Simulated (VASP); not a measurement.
## SnBrCl3: relaxation of cell and atoms with PBE

SnBrCl3:

```
Sn Br Cl
1.0
     5.19674    0.00000    0.00000
     0.00000    5.19991    0.00000
    -0.00488    0.00000    5.19707
Sn Br Cl
1 1 3
Cartesian
  2.6202 2.6000 2.5192
  5.1843 0.0000 5.1659
  2.6235 0.0000 2.5308
  2.5781 2.6000 5.1183
  0.0210 2.6000 2.5436
```

The cell was built by a generator and needn't be a form met in nature.

```json
{
  "Program": "VASP 6.6.1",
  "Task": "relaxation of cell and atoms",
  "Functional": "PBE",
  "Potentials or basis": "VASP PAW PBE potentials, release 64 (Sn_d, Br, Cl)",
  "Cutoff": "520 eV",
  "k mesh": "3 × 3 × 3",
  "Occupations": "gaussian, width 0.15 eV",
  "Spin": "no spin polarisation",
  "Further INCAR settings": "PREC = Normal; ALGO = Fast; EDIFF = 0.0001; IBRION = 2; EDIFFG = -0.08; NSW = 24; ISIF = 3"
}
```

The relaxed volume is 28.74 Å³/atom, the relaxed cell is a = 5.237 Å, b = 5.239 Å, c = 5.237 Å, α = 90.00°, β = 90.05°, γ = 90.00° and the space group after relaxing (to 0.05 Å) is Amm2 (No. 38). The energy gained by relaxing is 2.9 meV/atom, the ionic steps are 2 and the pressure after relaxing is 0.3 GPa. The largest force after relaxing is 0.048 eV/Å and the band gap on the k mesh is none (metal or under the smearing width).

Forces in eV/Å, atoms in the order of the input:
```
Sn  -0.036  0.000  0.031
Br   0.020  0.000 -0.030
Cl  -0.002  0.000  0.004
Cl   0.017  0.000 -0.003
Cl   0.002  0.000 -0.001
```

Step by step:
| step | energy change (eV) | largest force (eV/Å) | pressure (GPa) | volume (Å³) |
| --- | --- | --- | --- | --- |
| 1 | 0.0000 | 0.0266 | 0.91 | 140.44 |
| 2 | -0.0144 | 0.0476 | 0.31 | 143.69 |

Final structure:
```yaml
crystal:
  lattice:
    - [5.23702, 0.00000, 0.00015]
    - [0.00000, 5.23896, 0.00000]
    - [-0.00477, 0.00000, 5.23729]
  atoms:
    - { symbol: Sn, position: [0.50485, 0.50000, 0.48457] }
    - { symbol: Br, position: [0.99861, 0.00000, 0.99380] }
    - { symbol: Cl, position: [0.50512, 0.00000, 0.48714] }
    - { symbol: Cl, position: [0.49705, 0.50000, 0.98492] }
    - { symbol: Cl, position: [0.00438, 0.50000, 0.48956] }
```

Levels at points of the mesh, in eV from the Fermi level:
| k point | band 18 | band 19 | band 20 | band 21 | band 22 | band 23 | band 24 | band 25 |
| --- | --- | --- | --- | --- | --- | --- | --- | --- |
| (0.00, 0.00, 0.00) | -1.69 | -1.69 | 0.02 | 0.02 | 0.02 | 6.65 | 7.34 | 7.36 |

It took 22 s on 1 thread of Intel(R) Xeon(R) Platinum 8559C (Emerald Rapids) (shared host), peak memory 0.18 GiB.

Caveat: the k mesh is coarse (spacing up to 0.40 Å⁻¹), so the values aren't converged; the relaxation stopped at a loose force limit of 0.08 eV/Å, so its end isn't a converged minimum.
